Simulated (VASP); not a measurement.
# Hf2CO2 in VASP: single point with PBEsol+D3(BJ)

Aim: the single point of Hf2CO2 with PBEsol+D3(BJ).

Everything below comes from runs of VASP 6.6.1. Logs are shortened: lines on timing, memory, paths and dates and some standing lists are left out, and cuts for length are marked.

### 1 The cell of the first run

The cell holds a slab with vacuum, 5 atoms: a = 3.206 Å, b = 3.206 Å, c = 25.980 Å, α = 90.00°, β = 90.00°, γ = 120.00°.

### 2 Single point, PBEsol+D3(BJ)

Contents of INCAR:

```
PREC     = Accurate       # precision mode
ENCUT    = 520            # plane-wave cutoff, eV
EDIFF    = 1E-6           # SCF threshold, eV
ISMEAR   = 0              # smearing method
SIGMA    = 0.04           # smearing width, eV
LREAL    = False          # projectors in reciprocal space
LASPH    = True           # aspherical terms in the spheres
NELM     = 120            # most SCF steps
ALGO     = Normal         # electronic algorithm
ISIF     = 2              # what is computed and relaxed
LWAVE    = False          # write WAVECAR
LCHARG   = False          # write CHGCAR
LDIPOL   = True         
IDIPOL   = 3            
DIPOL    = 0.5 0.5 0.616
GGA      = PS             # functional
IVDW     = 12             # dispersion correction
NBANDS   = 26             # bands
GGA_COMPAT= False        
NELMDL   = -8
```

Contents of KPOINTS:

```
Automatic mesh
0
Gamma
  12 12 1
```

Contents of POSCAR:

```
Hf2CO2
1.0
    3.2058397684      0.0000000000      0.0000000000
   -1.6029198842      2.7763386799      0.0000000000
    0.0000000000      0.0000000000     25.9800000000
O Hf C
2 2 1
Direct
    0.3333333333      0.6666666667      0.5268462200
    0.6666666667      0.3333333333      0.7045367269
    0.6666666667      0.3333333333      0.5627778727
    0.3333333333      0.6666666667      0.6681120383
    0.0000000000      0.0000000000      0.6154425624
```

Potentials or basis: VASP PAW PBE potentials, release 64 (O, Hf_pv, C).

On the command line:

```console
$ cat potpaw_PBE.64/O/POTCAR potpaw_PBE.64/Hf_pv/POTCAR potpaw_PBE.64/C/POTCAR > POTCAR
$ mpirun -np 1 vasp_std > vasp.out
```

OUTCAR:

```text
PREC = Accurate
   ENCUT = 520
   EDIFF = 1E-6
   ISMEAR = 0
   LREAL = False
   LASPH = True
   NELM = 120
   ISIF = 2
   GGA = PS
   IVDW = 12
   NELMDL = -8
 IVDW          = 12

 ion  position               nearest neighbor table
   1  0.333  0.667  0.527-   3 2.07   3 2.07   3 2.07
   2  0.667  0.333  0.705-   4 2.08   4 2.08   4 2.08
   3  0.667  0.333  0.563-   1 2.07   1 2.07   1 2.07   5 2.30   5 2.30   5 2.30   4 3.30   4 3.30
                             4 3.30
   4  0.333  0.667  0.668-   2 2.08   2 2.08   2 2.08   5 2.30   5 2.30   5 2.30   3 3.30   3 3.30
                             3 3.30
   5  0.000  0.000  0.615-   3 2.30   3 2.30   3 2.30   4 2.30   4 2.30   4 2.30

  LATTYP: Found a hexagonal cell.
 ALAT       =     3.2058397684
 C/A-ratio  =     8.1039608580

  Lattice vectors:

 A1 = (   3.2058397684,   0.0000000000,   0.0000000000)
 A2 = (  -1.6029198842,   2.7763386799,   0.0000000000)
 A3 = (   0.0000000000,   0.0000000000,  25.9800000000)

Analysis of symmetry for initial positions (statically):
=====================================================================
 Subroutine PRICEL returns:
 Original cell was already a primitive cell.

 Routine SETGRP: Setting up the symmetry group for a
 hexagonal supercell.

 Subroutine GETGRP returns: Found  6 space group operations
 (whereof  6 operations were pure point group operations)
 out of a pool of 24 trial point group operations.

The static configuration has the point symmetry C_3v.

Analysis of symmetry for dynamics (positions and initial velocities):
=====================================================================
 Subroutine PRICEL returns:
 Original cell was already a primitive cell.

 Routine SETGRP: Setting up the symmetry group for a
 hexagonal supercell.

 Subroutine GETGRP returns: Found  6 space group operations
 (whereof  6 operations were pure point group operations)
 out of a pool of 24 trial point group operations.

The dynamic configuration has the point symmetry C_3v.

 Subroutine INISYM returns: Found  6 space group operations
 (whereof  6 operations are pure point group operations),
 and found     1 'primitive' translations

----------------------------------------------------------------------------------------

                                     Primitive cell

  volume of cell :     231.2349

  direct lattice vectors                    reciprocal lattice vectors
     3.205839768  0.000000000  0.000000000     0.311930749  0.180093302  0.000000000
    -1.602919884  2.776338680  0.000000000     0.000000000  0.360186604  0.000000000
     0.000000000  0.000000000 25.980000000     0.000000000  0.000000000  0.038491147

  length of vectors
     3.205839768  3.205839768 25.980000000     0.360186604  0.360186604  0.038491147

  position of ions in fractional coordinates (direct lattice)
     0.333333333  0.666666667  0.526846220
     0.666666667  0.333333333  0.704536727
     0.666666667  0.333333333  0.562777873
     0.333333333  0.666666667  0.668112038
     0.000000000  0.000000000  0.615442562

  ion indices of the primitive-cell ions
   primitive index   ion index
                 1           1
                 2           2
                 3           3
                 4           4
                 5           5

----------------------------------------------------------------------------------------

 KPOINTS: Automatic mesh

Automatic generation of k-mesh.
 Grid dimensions read from file:
 generate k-points for:   12   12    1

 Generating k-lattice:

  Cartesian coordinates                     Fractional coordinates (reciprocal lattice)
     0.025994229  0.015007775  0.000000000     0.083333333  0.000000000  0.000000000
     0.000000000  0.030015550  0.000000000     0.000000000  0.083333333  0.000000000
     0.000000000  0.000000000  0.038491147     0.000000000  0.000000000  1.000000000

  Length of vectors
     0.030015550  0.030015550  0.038491147

  Shift w.r.t. Gamma in fractional coordinates (k-lattice)
     0.000000000  0.000000000  0.000000000

 Subroutine IBZKPT returns following result:
 ===========================================

 Found     19 irreducible k-points:

 Following reciprocal coordinates:
            Coordinates               Weight
  0.000000  0.000000  0.000000      1.000000
  0.083333  0.000000  0.000000      6.000000
  0.166667  0.000000  0.000000      6.000000
  0.250000  0.000000  0.000000      6.000000
  0.333333  0.000000  0.000000      6.000000
  0.416667 -0.000000  0.000000      6.000000
[... 11 lines left out ...]
  0.333333  0.250000  0.000000     12.000000
  0.333333  0.333333  0.000000      2.000000
   k-points           NKPTS =     19   k-points in BZ     NKDIM =     19   number of bands    NBANDS=     26
   number of dos      NEDOS =    301   number of ions     NIONS =      5
   total plane-waves  NPLWV = 112896
   dimension x,y,z NGX =    24 NGY =   24 NGZ =  196
   dimension x,y,z NGXF=    48 NGYF=   48 NGZF=  392
   ions per type =               2   2   1
   NGX,Y,Z   is equivalent  to a cutoff of  12.45, 12.45, 12.54 a.u.
   NGXF,Y,Z  is equivalent  to a cutoff of  24.89, 24.89, 25.08 a.u.
 SYSTEM =  unknown system
   PREC   = accura    normal or accurate (medium, high low for compatibility)
   ISTART =      0    job   : 0-new  1-cont  2-samecut
   ICHARG =      2    charge: 1-file 2-atom 10-const
   ISPIN  =      1    spin polarized calculation?
   LNONCOLLINEAR =      F non collinear calculations
   LSORBIT =      F    spin-orbit coupling
   LASPH  =      T    aspherical Exc in radial PAW
   ENCUT  =  520.0 eV  38.22 Ry    6.18 a.u.   5.96  5.96 48.31*2*pi/ulx,y,z
   NELM   =    120;   NELMIN=  2; NELMDL= -8     # of ELM steps
   EDIFF  = 0.1E-05   stopping-criterion for ELM
   LREAL  =      F    real-space projection
   EDIFFG = 0.1E-04   stopping-criterion for IOM
   NSW    =      0    number of steps for IOM
   IBRION =     -1    ionic relax: 0-MD 1-quasi-New 2-CG
   NFREE  =      0    steps in history (QN), initial steepest desc. (CG)
   ISIF   =      2    stress and relaxation
   ISYM   =      2    0-nonsym 1-usesym 2-fastsym
   POTIM  = 0.5000    time-step for ionic-motion
   TEBEG  =    0.0;   TEEND  =   0.0 temperature during run
   PSTRESS=    0.0 pullay stress
   NELECT =      36.0000    total number of electrons
   NUPDOWN=      -1.0000    fix difference up-down
   EMIN   =  10.00;   EMAX   =-10.00  energy-range for DOS
   EFERMI =   0.00;   METHOD = LEGACY
   ISMEAR =     0;   SIGMA  =   0.04  broadening in eV -4-tet -1-fermi 0-gaus
   EFERMI_NEDOS =   21; number of points for ismear=-14 and -15
   IALGO  =     38    algorithm
   IMIX   =      4    mixing-type and parameters
     AMIX     =   0.40;   BMIX     =  1.00
     AMIX_MAG =   1.60;   BMIX_MAG =  1.00
  volume/ion in A,a.u.               =      46.25       312.09
  Fermi-wavevector in a.u.,A,eV,Ry     =   0.880693  1.664268 10.552952  0.775620
  Thomas-Fermi vector in A             =   2.001088
   LORBIT       =      0    0 simple, 1 ext, 2 COOP (PROOUT), +10 PAW based schemes
   GGA     = PS    functional components
   LHFCALC =     F    Hartree Fock is set to
   AEXX    =    0.0000 exact exchange contribution
   IVDW    =    12    specifies the selected vdW correction
   LEPSILON=     F    determine dielectric tensor
   LRPA    =     F    only Hartree local field effects (RPA)
 non-spin polarized calculation
 Gauss-broadening in eV      SIGMA  =   0.04
  energy-cutoff  :      520.00
  volume of cell :      231.23
 maximum number of plane-waves:      6312
 NGX is ok and might be reduce to    24
   NGX = 11   NGY = 11   NGZ = 97

 dipolmoment           0.000000      0.000000     -0.000000 electrons x Angstroem

 number of electron      36.0000007 magnetization

 dipolmoment           0.000000      0.000000      0.005246 electrons x Angstroem

 Free energy of the ion-electron system (eV)
  ---------------------------------------------------
  ext. energy  EPLUGINS =         0.00000000
  ---------------------------------------------------
  free energy    TOTEN  =       -52.95282007 eV

  energy without entropy =      -52.95282007  energy(sigma->0) =      -52.95282007

 E-fermi :  -2.5292     XC(G=0):  -3.4851

 val. band max:       -2.7271684127   @ k =   0.0000   0.0000   0.0000
 cond. band min:      -1.8456137620   @ k =   0.5000   0.0000   0.0000
 fundamental gap:      0.8815546506
 Fermi energy:        -2.5291675373

 k-point     1 :       0.0000    0.0000    0.0000
  band No.  band energies     occupation
      1     -33.3322      2.00000
      2     -33.0075      2.00000
      3     -32.7651      2.00000
      4     -32.7651      2.00000
      5     -32.7325      2.00000
      6     -32.7325      2.00000
[... 18 lines left out ...]
     25       1.8108      0.00000
     26       2.6391      0.00000

 k-point     2 :       0.0833    0.0000    0.0000
  band No.  band energies     occupation
      1     -33.3160      2.00000
      2     -33.0154      2.00000
      3     -32.8121      2.00000
      4     -32.7897      2.00000
      5     -32.7784      2.00000
      6     -32.7415      2.00000
[... 18 lines left out ...]
     25       1.9092      0.00000
     26       2.7106      0.00000

 k-point     3 :       0.1667    0.0000    0.0000
  band No.  band energies     occupation
      1     -33.2707      2.00000
      2     -33.0780      2.00000
      3     -32.9558      2.00000
      4     -32.8821      2.00000
      5     -32.8135      2.00000
      6     -32.7668      2.00000
[... 427 lines left out ...]
 k-point    18 :       0.3333    0.2500    0.0000
  band No.  band energies     occupation
      1     -33.4721      2.00000
      2     -33.4331      2.00000
      3     -33.1886      2.00000
      4     -33.1033      2.00000
      5     -32.9947      2.00000
      6     -32.9241      2.00000
[... 18 lines left out ...]
     25       4.5674      0.00000
     26       5.5136      0.00000

 k-point    19 :       0.3333    0.3333    0.0000
  band No.  band energies     occupation
      1     -33.4260      2.00000
      2     -33.4021      2.00000
      3     -33.2711      2.00000
      4     -33.1644      2.00000
      5     -32.9613      2.00000
      6     -32.9477      2.00000
[... 18 lines left out ...]
     25       5.0597      0.00000
     26       5.0637      0.00000

------------------------ aborting loop because EDIFF is reached ----------------------------------------

 vacuum level on the upper side and lower side of the slab       (xc-potential included)         0.044        -0.060

 Edisp (eV)   -0.84526

 E8    (eV) :    -0.5977

  FORCE on cell =-STRESS in cart. coord.  units (eV):
  Direction    XX          YY          ZZ          XY          YZ          ZX
  --------------------------------------------------------------------------------------
  -------------------------------------------------------------------------------------
  Total       1.02818     1.02818    -0.25584     0.00000     0.00000    -0.00000
  in kB       7.12407     7.12407    -1.77268     0.00000     0.00000    -0.00000
  external pressure =        4.16 kB  Pullay stress =        0.00 kB

 VOLUME and BASIS-vectors are now :
 -----------------------------------------------------------------------------
  energy-cutoff  :      520.00
  volume of cell :      231.23
      direct lattice vectors                 reciprocal lattice vectors
     3.205839768  0.000000000  0.000000000     0.311930749  0.180093302  0.000000000
    -1.602919884  2.776338680  0.000000000     0.000000000  0.360186604  0.000000000
     0.000000000  0.000000000 25.980000000     0.000000000  0.000000000  0.038491147

 POSITION                                       TOTAL-FORCE (eV/Angst)
 -----------------------------------------------------------------------------------
     -0.00000      1.85089     13.68746         0.000000     -0.000000     -0.019640
      1.60292      0.92545     18.30386        -0.000000      0.000000     -0.177427
      1.60292      0.92545     14.62097         0.000000     -0.000000      0.027070
     -0.00000      1.85089     17.35755        -0.000000     -0.000000      0.151718
      0.00000      0.00000     15.98920         0.000000     -0.000000      0.018278
 -----------------------------------------------------------------------------------
    total drift:                                0.000000      0.000000     -0.000063

  FREE ENERGIE OF THE ION-ELECTRON SYSTEM (eV)
  ---------------------------------------------------
  free  energy   TOTEN  =       -53.7980773249 eV

  energy  without entropy=      -53.7980773249  energy(sigma->0) =      -53.79807732

 vacuum level on the upper side and lower side of the slab         2.779         2.657
```

Wall time 3.2 min (1 thread of Intel Xeon 8481C, shared host); peak memory 0.39 GiB.

What came out:

```yaml
Free_energy: -53.7981 eV
Largest_force: 0.177 eV/Å
Band_gap_on_the_k_mesh: 0.88 eV (least direct gap 2.00 eV)
Dispersion_energy_per_atom: -0.169 eV
```

Forces on the atoms (eV/Å):
```
O    0.000  0.000 -0.020
O    0.000  0.000 -0.177
Hf   0.000  0.000  0.027
Hf   0.000  0.000  0.152
C    0.000  0.000  0.018
```

Levels at points of the mesh, in eV from the valence-band top:
```tsv
k point	band 16	band 17	band 18	band 19	band 20	band 21
(0.00, 0.00, 0.00)	-1.53	0.00	0.00	2.31	2.31	2.60
(0.50, 0.00, 0.00)	-3.24	-1.57	-1.12	0.88	3.54	4.98
```

Caveat: the PAW data sets were made with another functional, which shifts forces and pressure a little; spin-orbit coupling is left out, which moves the levels of the heavy elements.
